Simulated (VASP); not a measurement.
Level of theory: modified Becke-Johnson potential (mBJ) with spin-orbit coupling, VASP's PBE PAW potentials (set 64) (plane waves; VASP).

VASP ran on this input.

KPOINTS_OPT:
```
k-points along high-symmetry lines
15
Line-mode
Reciprocal
  0.000000   0.000000   0.000000 ! GAMMA
  0.500000   0.500000   0.000000 ! S

  0.000000   0.000000   0.000000 ! GAMMA
  0.000000   0.000000   0.500000 ! Z

  0.000000   0.000000   0.000000 ! GAMMA
  0.500000   0.000000   0.000000 ! X

  0.000000   0.000000   0.000000 ! GAMMA
  0.000000   0.500000   0.000000 ! Y

  0.000000   0.000000   0.000000 ! GAMMA
  0.500000   0.000000   0.500000 ! U

  0.000000   0.000000   0.000000 ! GAMMA
  0.000000   0.500000   0.500000 ! T

  0.500000   0.500000   0.000000 ! S
  0.500000   0.500000   0.500000 ! R

  0.000000   0.000000   0.500000 ! Z
  0.500000   0.500000   0.500000 ! R
```

KPOINTS:
```
Automatic mesh
0
Gamma
4 5 5
0 0 0
```

File POSCAR:
```
InP
1
    5.7293525159     0.0000000000     0.0000000000
    0.0000000000     4.1684870096     0.0000000000
    0.0000000000     0.0000000000     4.2052035515
In P
2 2
Direct
  0.0007543971   1.0000000000   1.0000000000
  0.5007543971   0.5000000000   0.5000000000
  0.2492456029   1.0000000000   0.5000000000
  0.7492456029   0.5000000000   0.0000000000
```

**INCAR**
```
PREC = Accurate
ISMEAR = 0
SIGMA = 0.05   ! width (eV)
ENCUT = 400
MAGMOM = 12*0
LORBIT = 11   ! lm-projected
LMIXTAU = .TRUE.
LCHARG = .FALSE.
LMAXMIX = 4   ! l cut-off of mixed one-centre charges
LASPH = .TRUE.   ! aspherical one-centre terms
NELM = 200   ! most electronic steps
LWAVE = .FALSE.
GGA_COMPAT = .FALSE.
EDIFF = 1E-6
LREAL = .FALSE.   ! projection in real space or not
SYSTEM = InP
METAGGA = MBJ
LSORBIT = .TRUE.
ALGO = Normal   ! blocked Davidson
ISIF = 0
```

POTCAR, in this order: In_d P (PBE.64 set). Program: vasp_ncl.

Output of the run:

### OUTCAR
```
 ion  position               nearest neighbor table
   1  0.001  0.000  0.000-   4 2.53   4 2.53   3 2.54   3 2.54
   2  0.501  0.500  0.500-   3 2.53   3 2.53   4 2.54   4 2.54
   3  0.249  0.000  0.500-   2 2.53   2 2.53   1 2.54   1 2.54
   4  0.749  0.500  0.000-   1 2.53   1 2.53   2 2.54   2 2.54
  LATTYP: Found a simple orthorhombic cell.
 ALAT       =     4.1684870096
 B/A-ratio  =     1.0088081219
 C/A-ratio  =     1.3744441335
 Subroutine PRICEL returns following result:
  LATTYP: Found a body centered orthorhombic cell.
 ALAT       =     4.1684870096
 B/A-ratio  =     1.0088081219
 C/A-ratio  =     1.3744441335
 Subroutine GETGRP returns: Found  4 space group operations
The static configuration has the point symmetry C_2v.
The dynamic configuration has the point symmetry C_2v.
The overall configuration has the point symmetry C_2v.
 Subroutine INISYM returns: Found  4 space group operations
 Subroutine IBZKPT returns following result:
 Found     36 irreducible k-points:

 Following reciprocal coordinates:
            Coordinates               Weight
  0.000000  0.000000  0.000000      1.000000
  0.250000  0.000000  0.000000      1.000000
 -0.250000  0.000000  0.000000      1.000000
  0.500000  0.000000  0.000000      1.000000
  0.000000  0.200000  0.000000      2.000000
  0.250000  0.200000  0.000000      2.000000
 -0.250000 -0.200000  0.000000      2.000000
  0.500000  0.200000  0.000000      2.000000
  0.000000  0.400000  0.000000      2.000000
  0.250000  0.400000  0.000000      2.000000
 -0.250000 -0.400000  0.000000      2.000000
  0.500000  0.400000  0.000000      2.000000
  0.000000  0.000000  0.200000      2.000000
  0.250000  0.000000  0.200000      2.000000
 -0.250000  0.000000 -0.200000      2.000000
  0.500000  0.000000  0.200000      2.000000
...
```

### OSZICAR
```
       N       E                     dE             d eps       ncg     rms          rms(c)
DAV:   1     0.952149320268E+03    0.95215E+03   -0.13800E+04  3168   0.156E+03
DAV:   2     0.654506676113E+03   -0.29764E+03   -0.29108E+03  3192   0.419E+02
DAV:   3     0.615533381491E+03   -0.38973E+02   -0.37995E+02  3672   0.181E+02
DAV:   4     0.613378011273E+03   -0.21554E+01   -0.21458E+01  3944   0.421E+01
DAV:   5     0.613255549731E+03   -0.12246E+00   -0.12242E+00  5920   0.823E+00    0.159E+01
DAV:   6     0.613576059501E+03    0.32051E+00   -0.24516E+01  3576   0.524E+01    0.940E+00
DAV:   7     0.609934480120E+03   -0.36416E+01   -0.87137E+01  3904   0.723E+01    0.772E+00
DAV:   8     0.613384485443E+03    0.34500E+01   -0.69129E+00  3256   0.249E+01    0.469E+00
DAV:   9     0.614152764519E+03    0.76828E+00   -0.93412E-01  3412   0.700E+00    0.491E+00
DAV:  10     0.616187284551E+03    0.20345E+01   -0.33849E+00  3552   0.118E+01    0.309E+00
DAV:  11     0.616323253553E+03    0.13597E+00   -0.75821E-01  3280   0.481E+00    0.364E+00
DAV:  12     0.615977426218E+03   -0.34583E+00   -0.53354E-01  3352   0.389E+00    0.573E+00
DAV:  13     0.616799224051E+03    0.82180E+00   -0.25782E-01  3288   0.310E+00    0.138E+00
DAV:  14     0.616973739683E+03    0.17452E+00   -0.17187E-01  3596   0.279E+00    0.110E+00
DAV:  15     0.617044541505E+03    0.70802E-01   -0.38042E-02  3908   0.110E+00    0.105E+00
DAV:  16     0.617023444276E+03   -0.21097E-01   -0.44373E-03  3524   0.648E-01    0.988E-01
DAV:  17     0.616984525602E+03   -0.38919E-01   -0.85822E-03  3280   0.736E-01    0.644E-01
DAV:  18     0.616948695415E+03   -0.35830E-01   -0.34725E-02  3472   0.116E+00    0.690E-01
DAV:  19     0.616988728018E+03    0.40033E-01   -0.78982E-03  3512   0.964E-01    0.391E-01
DAV:  20     0.616975301068E+03   -0.13427E-01   -0.35418E-03  3476   0.471E-01    0.382E-01
DAV:  21     0.616992214059E+03    0.16913E-01   -0.24997E-04  3780   0.181E-01    0.248E-01
DAV:  22     0.616997463595E+03    0.52495E-02   -0.64902E-04  3276   0.168E-01    0.213E-01
DAV:  23     0.617007900987E+03    0.10437E-01   -0.14061E-04  3368   0.758E-02    0.184E-01
DAV:  24     0.617025783056E+03    0.17882E-01   -0.17665E-04  4236   0.149E-01    0.109E-01
DAV:  25     0.617048231779E+03    0.22449E-01   -0.14299E-04  4280   0.857E-02    0.352E-02
DAV:  26     0.617043633068E+03   -0.45987E-02   -0.13001E-04  3392   0.107E-01    0.777E-02
DAV:  27     0.617043466275E+03   -0.16679E-03   -0.31327E-05  3696   0.404E-02    0.653E-02
DAV:  28     0.617046945055E+03    0.34788E-02   -0.14044E-05  3776   0.432E-02    0.432E-02
DAV:  29     0.617049802765E+03    0.28577E-02   -0.36930E-06  2800   0.133E-02    0.254E-02
DAV:  30     0.617052332313E+03    0.25295E-02   -0.32553E-06  3172   0.163E-02    0.125E-02
DAV:  31     0.617053736395E+03    0.14041E-02   -0.55532E-07  2160   0.523E-03    0.491E-03
DAV:  32     0.617054984061E+03    0.12477E-02   -0.67351E-07  2096   0.829E-03    0.497E-03
DAV:  33     0.617055945786E+03    0.96172E-03   -0.41513E-07  1716   0.659E-03    0.790E-03
DAV:  34     0.617056033997E+03    0.88211E-04   -0.17178E-07  1704   0.379E-03    0.599E-03
DAV:  35     0.617055859640E+03   -0.17436E-03   -0.80080E-08  1704   0.377E-03    0.423E-03
DAV:  36     0.617055818484E+03   -0.41156E-04   -0.30279E-08  1704   0.166E-03    0.375E-03
DAV:  37     0.617055792687E+03   -0.25797E-04   -0.68741E-08  1692   0.197E-03    0.302E-03
DAV:  38     0.617055806861E+03    0.14174E-04   -0.16487E-08  1692   0.121E-03    0.327E-03
DAV:  39     0.617055772244E+03   -0.34617E-04   -0.29106E-08  1692   0.171E-03    0.229E-03
DAV:  40     0.617055710945E+03   -0.61298E-04   -0.22787E-08  1688   0.155E-03    0.121E-03
DAV:  41     0.617055655875E+03   -0.55071E-04   -0.38848E-08  1668   0.101E-03    0.977E-04
DAV:  42     0.617055709836E+03    0.53962E-04   -0.99817E-09  1668   0.681E-04    0.613E-04
DAV:  43     0.617055753956E+03    0.44119E-04   -0.69089E-09  1656   0.556E-04    0.347E-04
DAV:  44     0.617055742524E+03   -0.11431E-04   -0.26290E-09  1656   0.370E-04    0.283E-04
DAV:  45     0.617055708569E+03   -0.33955E-04   -0.13962E-09  1656   0.306E-04    0.166E-04
DAV:  46     0.617055685824E+03   -0.22746E-04   -0.19439E-09  1632   0.498E-04    0.190E-04
DAV:  47     0.617055684264E+03   -0.15596E-05   -0.38533E-09  1632   0.473E-04    0.125E-04
DAV:  48     0.617055678232E+03   -0.60319E-05   -0.92577E-10  1632   0.237E-04    0.193E-04
DAV:  49     0.617055671920E+03   -0.63120E-05   -0.36096E-10  1620   0.223E-04    0.194E-04
DAV:  50     0.617055668941E+03   -0.29796E-05   -0.21908E-10  1620   0.124E-04    0.220E-04
DAV:  51     0.617055674358E+03    0.54175E-05   -0.38642E-10  1620   0.198E-04    0.248E-04
DAV:  52     0.617055668530E+03   -0.58281E-05   -0.17304E-10  1620   0.115E-04    0.244E-04
DAV:  53     0.617055662757E+03   -0.57729E-05   -0.11629E-10  1608   0.905E-05    0.205E-04
DAV:  54     0.617055657661E+03   -0.50967E-05   -0.74278E-11  1608   0.856E-05    0.157E-04
DAV:  55     0.617055652947E+03   -0.47137E-05   -0.38769E-11  1608   0.921E-05    0.109E-04
DAV:  56     0.617055646964E+03   -0.59833E-05   -0.31443E-11  1608   0.561E-05    0.834E-05
DAV:  57     0.617055646704E+03   -0.25987E-06   -0.21415E-11  1608   0.491E-05
   1 F= 0.61705565E+03 E0= 0.61705565E+03  d E =-.117674E-13  mag=     0.0000    -0.0000    -0.0000
       N       E                     dE             ncg
       N       E                     dE             ncg
       N       E                     dE             ncg
       N       E                     dE             ncg
```

OUTCAR:
```
------------------------ aborting loop because EDIFF is reached ----------------------------------------
  volume of cell :      100.43
      direct lattice vectors                 reciprocal lattice vectors
     5.729352516  0.000000000  0.000000000     0.174539793  0.000000000  0.000000000
     0.000000000  4.168487010  0.000000000     0.000000000  0.239895194  0.000000000
     0.000000000  0.000000000  4.205203552     0.000000000  0.000000000  0.237800617
  FREE ENERGIE OF THE ION-ELECTRON SYSTEM (eV)
  ---------------------------------------------------
  free  energy   TOTEN  =       617.0556467037 eV

  energy  without entropy=      617.0556467037  energy(sigma->0) =      617.05564670

     CMBJ =    1.0000

     CMBJA=   -0.0120

     CMBJB=    1.0230

     CMBJE=    0.5000

    CMBJ =    1.2227

 total charge

# of ion       s       p       d       tot
------------------------------------------
    1        0.753   0.783   9.923  11.459
    2        0.753   0.783   9.923  11.459
    3        0.998   1.554   0.000   2.552
    4        0.998   1.554   0.000   2.552
--------------------------------------------------
tot          3.503   4.673  19.846  28.022

 magnetization (x)

# of ion       s       p       d       tot
------------------------------------------
    1        0.000   0.000   0.000   0.000
    2        0.000   0.000   0.000   0.000
    3        0.000   0.000   0.000   0.000
    4        0.000   0.000   0.000   0.000
--------------------------------------------------
tot          0.000   0.000   0.000   0.000

 magnetization (y)

# of ion       s       p       d       tot
------------------------------------------
    1        0.000  -0.000   0.000  -0.000
    2        0.000  -0.000   0.000  -0.000
    3        0.000  -0.000   0.000  -0.000
    4        0.000  -0.000   0.000  -0.000
--------------------------------------------------
tot          0.000  -0.000   0.000  -0.000

 magnetization (z)

# of ion       s       p       d       tot
------------------------------------------
    1        0.000   0.000   0.000   0.000
    2        0.000   0.000   0.000   0.000
    3        0.000   0.000   0.000   0.000
    4        0.000   0.000   0.000   0.000
--------------------------------------------------
tot          0.000   0.000   0.000   0.000

 Ion:    1  E_soc:     -0.0658381

 Ion:    2  E_soc:     -0.0658381

 Ion:    3  E_soc:     -0.0010452

 Ion:    4  E_soc:     -0.0010452
```
(Selected blocks of OUTCAR.)

### OUTCAR
```
 val. band max:        5.2243864422   @ k =   0.0000   0.0000   0.0000

 cond. band min:       6.7926683978   @ k =   0.0000   0.0000   0.0000


 Fermi energy:         5.4688254566

 k-point     1 :       0.0000    0.0000    0.0000
  band No.  band energies     occupation
      1      -9.8618      1.00000
      2      -9.8618      1.00000
      3      -9.8166      1.00000
      4      -9.8166      1.00000
      5      -9.8057      1.00000
      6      -9.8057      1.00000
      7      -9.7709      1.00000
      8      -9.7709      1.00000
      9      -9.0460      1.00000
     10      -9.0460      1.00000
     11      -9.0296      1.00000
     12      -9.0296      1.00000
     13      -8.9082      1.00000
     14      -8.9082      1.00000
     15      -8.9056      1.00000
     16      -8.9056      1.00000
     17      -8.8967      1.00000
     18      -8.8967      1.00000
     19      -8.8643      1.00000
     20      -8.8643      1.00000
     21      -6.1960      1.00000
     22      -6.1960      1.00000
     23      -3.8384      1.00000
     24      -3.8384      1.00000
     25      -0.1262      1.00000
     26      -0.1262      1.00000
     27       2.7612      1.00000
     28       2.7612      1.00000
     29       2.8837      1.00000
     30       2.8837      1.00000
     31       5.0160      1.00000
     32       5.0160      1.00000
     33       5.1020      1.00000
     34       5.1020      1.00000
     35       5.2244      1.00000
     36       5.2244      1.00000
     37       6.7927      0.00000
     38       6.7927      0.00000
     39       7.4885      0.00000
     40       7.4885      0.00000
     41       7.9145      0.00000
     42       7.9145      0.00000
     43       9.5730      0.00000
     44       9.5730      0.00000

 k-point     2 :       0.2500    0.0000    0.0000
  band No.  band energies     occupation
      1      -9.8530      1.00000
      2      -9.8530      1.00000
      3      -9.8141      1.00000
      4      -9.8141      1.00000
...
```

mBJ is a potential without an energy functional, so only the levels count.

The compound is InP in the zinc blende structure. This cell is strained to orthorhombic: it is compressed along a, the cubic [001] axis, relative to b and c. It holds two formula units, so its levels at GAMMA include some folded in from the X point of the primitive cell's zone.
